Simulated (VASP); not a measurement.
# MgTaNO (an interface model) in VASP: work function with PBEsol

Aim: the work function of MgTaNO (an interface model) with PBEsol.

Program: VASP 6.6.1. These are calculated values, not measurements. Logs are shortened: lines on timing, memory, paths and dates and some standing lists are left out, and cuts for length are marked.

### Step 1. Starting point

The cell holds a interface, 16 atoms: a = 2.975 Å, b = 2.975 Å, c = 27.500 Å, α = 90.00°, β = 90.00°, γ = 90.00°.

The cell was built by a generator and needn't be a form met in nature.

### Step 2. Work function, PBEsol

INCAR

```
  ALGO = Normal
  DIPOL = 0.5 0.5 0.495
  EDIFF = 1E-7
  ENCUT = 520
  GGA = PS
  IDIPOL = 3
  ISIF = 2
  ISMEAR = 1
  KPAR = 4
  LASPH = True
  LCHARG = True
  LDIPOL = True
  LREAL = False
  LVACPOTAV = True
  LVHAR = True
  LWAVE = False
  NELM = 80
  PREC = Accurate
  SIGMA = 0.1
```

KPOINTS

```
k-points
0
Gamma
  11 11 1
```

POSCAR

```
MgTaNO                                  
1.0
    2.9754204700      0.0000000000      0.0000000000
    0.0000000000      2.9754204700      0.0000000000
    0.0000000000      0.0000000000     27.4997168400
  Mg              O               Ta              N             
     4     4     4     4
Direct
     0.0000000000000000    0.0000000000000000    0.2198493468899249
     0.5000000000000000    0.5000000000000000    0.2956944078852820
     0.0000000000000000    0.0000000000000000    0.3727258272570512
     0.5000000000000000    0.5000000000000000    0.4492878027012813
     0.5000000000000000    0.5000000000000000    0.2192003693857037
     0.0000000000000000    0.0000000000000000    0.2969462356073311
     0.5000000000000000    0.5000000000000000    0.3735874723012962
     0.0000000000000000    0.0000000000000000    0.4510287636762343
     0.0000000000000000    0.0000000000000000    0.5357849483644604
     0.5000000000000000    0.5000000000000000    0.6061474584903066
     0.0000000000000000    0.0000000000000000    0.7007553255738259
     0.5000000000000000    0.5000000000000000    0.7717241442900015
     0.5000000000000000    0.5000000000000000    0.5251718511972525
     0.0000000000000000    0.0000000000000000    0.6197806070651976
     0.5000000000000000    0.5000000000000000    0.6922451705675635
     0.0000000000000000    0.0000000000000000    0.7862764287472741
```

Potentials or basis: VASP PAW PBE potentials, release 64 (Mg, O, Ta_pv, N).

Started as:

```sh
$ cat potpaw_PBE.64/Mg/POTCAR potpaw_PBE.64/O/POTCAR potpaw_PBE.64/Ta_pv/POTCAR potpaw_PBE.64/N/POTCAR > POTCAR
$ mpirun -np 4 vasp_std > vasp.out
```

OUTCAR:

```text
EDIFF = 1E-7
   ENCUT = 520
   GGA = PS
   ISIF = 2
   ISMEAR = 1
   LASPH = True
   LREAL = False
   NELM = 80
   PREC = Accurate

 ion  position               nearest neighbor table
   1  0.000  0.000  0.220-   5 2.10   5 2.10   5 2.10   5 2.10   6 2.12   2 2.96   2 2.96   2 2.96
                             2 2.96
   2  0.500  0.500  0.296-   5 2.10   6 2.10   6 2.10   6 2.10   6 2.10   7 2.14   1 2.96   1 2.96
                             1 2.96   1 2.96   3 2.99   3 2.99   3 2.99   3 2.99
   3  0.000  0.000  0.373-   6 2.08   7 2.10   7 2.10   7 2.10   7 2.10   8 2.15   4 2.98   4 2.98
                             4 2.98   4 2.98   2 2.99   2 2.99   2 2.99   2 2.99
   4  0.500  0.500  0.449-   7 2.08  13 2.09   8 2.10   8 2.10   8 2.10   8 2.10   3 2.98   3 2.98
                             3 2.98   3 2.98   9 3.18   9 3.18   9 3.18   9 3.18
   5  0.500  0.500  0.219-   2 2.10   1 2.10   1 2.10   1 2.10   1 2.10
   6  0.000  0.000  0.297-   3 2.08   2 2.10   2 2.10   2 2.10   2 2.10   1 2.12
   7  0.500  0.500  0.374-   4 2.08   3 2.10   3 2.10   3 2.10   3 2.10   2 2.14
   8  0.000  0.000  0.451-   4 2.10   4 2.10   4 2.10   4 2.10   3 2.15   9 2.33
   9  0.000  0.000  0.536-  13 2.12  13 2.12  13 2.12  13 2.12  14 2.31   8 2.33  10 2.86  10 2.86
                            10 2.86  10 2.86   4 3.18   4 3.18   4 3.18   4 3.18
  10  0.500  0.500  0.606-  14 2.14  14 2.14  14 2.14  14 2.14  13 2.23  15 2.37   9 2.86   9 2.86
                             9 2.86   9 2.86  11 3.35  11 3.35  11 3.35  11 3.35
  11  0.000  0.000  0.701-  15 2.12  15 2.12  15 2.12  15 2.12  14 2.23  16 2.35  12 2.87  12 2.87
                            12 2.87  12 2.87  10 3.35  10 3.35  10 3.35  10 3.35
  12  0.500  0.500  0.772-  16 2.14  16 2.14  16 2.14  16 2.14  15 2.19  11 2.87  11 2.87  11 2.87
                            11 2.87
  13  0.500  0.500  0.525-   4 2.09   9 2.12   9 2.12   9 2.12   9 2.12  10 2.23
  14  0.000  0.000  0.620-  10 2.14  10 2.14  10 2.14  10 2.14  11 2.23   9 2.31
  15  0.500  0.500  0.692-  11 2.12  11 2.12  11 2.12  11 2.12  12 2.19  10 2.37
  16  0.000  0.000  0.786-  12 2.14  12 2.14  12 2.14  12 2.14  11 2.35

  LATTYP: Found a simple tetragonal cell.
 ALAT       =     2.9754204700
 C/A-ratio  =     9.2422960443

  Lattice vectors:

 A1 = (   2.9754204700,   0.0000000000,   0.0000000000)
 A2 = (   0.0000000000,   2.9754204700,   0.0000000000)
 A3 = (   0.0000000000,   0.0000000000,  27.4997168400)

Analysis of symmetry for initial positions (statically):
=====================================================================
 Subroutine PRICEL returns:
 Original cell was already a primitive cell.

 Routine SETGRP: Setting up the symmetry group for a
 simple tetragonal supercell.

 Subroutine GETGRP returns: Found  8 space group operations
 (whereof  8 operations were pure point group operations)
 out of a pool of 16 trial point group operations.

The static configuration has the point symmetry C_4v.

Analysis of symmetry for dynamics (positions and initial velocities):
=====================================================================
[... 157 lines left out ...]
  Thomas-Fermi vector in A             =   2.336320
   LORBIT       =      0    0 simple, 1 ext, 2 COOP (PROOUT), +10 PAW based schemes
   GGA     = PS    functional components
   LHFCALC =     F    Hartree Fock is set to
   AEXX    =    0.0000 exact exchange contribution
   IVDW    =     0    specifies the selected vdW correction
   LEPSILON=     F    determine dielectric tensor
   LRPA    =     F    only Hartree local field effects (RPA)
 non-spin polarized calculation
 Methfessel and Paxton  Order N= 1 SIGMA  =   0.10
  energy-cutoff  :      520.00
  volume of cell :      243.46
 maximum number of plane-waves:      6615
 NGX is ok and might be reduce to    24
   NGX = 11   NGY = 11   NGZ =103

 dipolmoment           0.000000      0.000000     -0.044532 electrons x Angstroem

 number of electron      95.9999991 magnetization

 dipolmoment           0.000000      0.000000      0.064560 electrons x Angstroem

 Free energy of the ion-electron system (eV)
  ---------------------------------------------------
  ext. energy  EPLUGINS =         0.00000000
  ---------------------------------------------------
  free energy    TOTEN  =      -141.59462663 eV

  energy without entropy =     -141.59381730  energy(sigma->0) =     -141.59435685

 E-fermi :   4.5038     XC(G=0):  -8.7105

 val. band max:        4.5032038332   @ k =   0.0909   0.0000   0.0000
 cond. band min:       4.5878537950   @ k =   0.0000   0.0000   0.0000
 fundamental gap:      0.0846499618
 Fermi energy:         4.5038334773

 k-point     1 :       0.0000    0.0000    0.0000
  band No.  band energies     occupation
      1     -31.5138      2.00000
      2     -31.4001      2.00000
      3     -31.0143      2.00000
      4     -31.0143      2.00000
      5     -30.9170      2.00000
      6     -30.9170      2.00000
[... 1249 lines left out ...]
     56       9.0332      0.00000
     57       9.1562      0.00000

------------------------ aborting loop because EDIFF is reached ----------------------------------------

  FORCE on cell =-STRESS in cart. coord.  units (eV):
  Direction    XX          YY          ZZ          XY          YZ          ZX
  --------------------------------------------------------------------------------------
  -------------------------------------------------------------------------------------
  Total       10.0214038     10.0214038     -0.1869272      0.0000000      0.0000000      0.0000000
  in kB       65.9499132     65.9499132     -1.2301504      0.0000000      0.0000000      0.0000000
  external PRESSURE =      43.5565587 kB  Pullay stress =       0.0000000 kB

 VOLUME and BASIS-vectors are now :
 -----------------------------------------------------------------------------
  energy-cutoff  :      520.00
  volume of cell :      243.46
      direct lattice vectors                 reciprocal lattice vectors
     2.975420470  0.000000000  0.000000000     0.336086953  0.000000000  0.000000000
     0.000000000  2.975420470  0.000000000     0.000000000  0.336086953  0.000000000
     0.000000000  0.000000000 27.499716840     0.000000000  0.000000000  0.036364011

 POSITION                                       TOTAL-FORCE (eV/Angst)
 -----------------------------------------------------------------------------------
      0.00000      0.00000      6.04579         0.000000      0.000000     -0.002788
      1.48771      1.48771      8.13151         0.000000      0.000000      0.005388
      0.00000      0.00000     10.24985         0.000000      0.000000      0.000052
      1.48771      1.48771     12.35529         0.000000      0.000000     -0.006918
      1.48771      1.48771      6.02795         0.000000     -0.000000      0.007594
      0.00000      0.00000      8.16594         0.000000      0.000000      0.004669
[... 8 lines left out ...]
      1.48771      1.48771     19.03655         0.000000      0.000000     -0.003343
      0.00000      0.00000     21.62238         0.000000      0.000000      0.004715
 -----------------------------------------------------------------------------------
    total drift:                                0.000000     -0.000000     -0.000325

  FREE ENERGIE OF THE ION-ELECTRON SYSTEM (eV)
  ---------------------------------------------------
  free  energy   TOTEN  =      -141.5946266300 eV

  energy  without entropy=     -141.5938173003  energy(sigma->0) =     -141.59435685

 vacuum level on the upper side and lower side of the slab         7.595         6.239
```

OSZICAR:

```text
N       E                     dE             d eps       ncg     rms          rms(c)
DAV:   1     0.882621580906E+03    0.88262E+03   -0.51847E+04  2554   0.159E+03
DAV:   2    -0.859945104837E+02   -0.96862E+03   -0.94534E+03  2936   0.429E+02
DAV:   3    -0.156349310190E+03   -0.70355E+02   -0.69422E+02  2842   0.114E+02
[... 37 lines left out ...]
DAV:  41    -0.141594636082E+03    0.21800E-05   -0.54671E-05  2764   0.316E-02    0.109E-02
DAV:  42    -0.141594629114E+03    0.69677E-05   -0.81634E-06  3187   0.224E-02    0.726E-03
DAV:  43    -0.141594626374E+03    0.27400E-05   -0.14865E-05  2564   0.248E-02    0.202E-03
DAV:  44    -0.141594626603E+03   -0.22875E-06   -0.53443E-06  2571   0.951E-03    0.308E-03
DAV:  45    -0.141594626630E+03   -0.27179E-07   -0.24510E-07  2233   0.221E-03
   1 F= -.14159463E+03 E0= -.14159436E+03  d E =-.809330E-03
```

stdout:

```text
POSCAR found type information on POSCAR MgO TaN
 POSCAR found :  4 types and      16 ions
 scaLAPACK will be used
 -----------------------------------------------------------------------------
|                                                                             |
[... 23 lines left out ...]
|     field-free region was found. Please increase the size of  your cell     |
|     in the dimension of the dipole correction to obtain accurate            |
|     workfunction values.                                                    |
|                                                                             |
 -----------------------------------------------------------------------------
```

Run time: 2.8 min. Hardware: 4 MPI ranks of Intel Xeon 6975P-C (Granite Rapids), shared host; peak memory 0.51 GiB.

Results:

```yaml
Free_energy: -141.5946 eV
Largest_force: 0.013 eV/Å
Band_gap_on_the_k_mesh: none (metal or under the smearing width)
Work_function_of_the_upper_face: 3.09 eV
Work_function_of_the_lower_face: 1.74 eV
```

Forces on the atoms (eV/Å):
```
Mg   0.000  0.000 -0.003
Mg   0.000  0.000  0.005
Mg   0.000  0.000  0.000
Mg   0.000  0.000 -0.007
O    0.000  0.000  0.008
O    0.000  0.000  0.005
O    0.000  0.000  0.009
O    0.000  0.000 -0.007
Ta   0.000  0.000 -0.013
Ta   0.000  0.000 -0.007
Ta   0.000  0.000  0.008
Ta   0.000  0.000  0.013
N    0.000  0.000 -0.010
N    0.000  0.000 -0.003
N    0.000  0.000 -0.003
N    0.000  0.000  0.005
```

Caveat: the PAW data sets were made with another functional, which shifts forces and pressure a little. The run has no spin-orbit coupling, so splittings on Ta are missing.
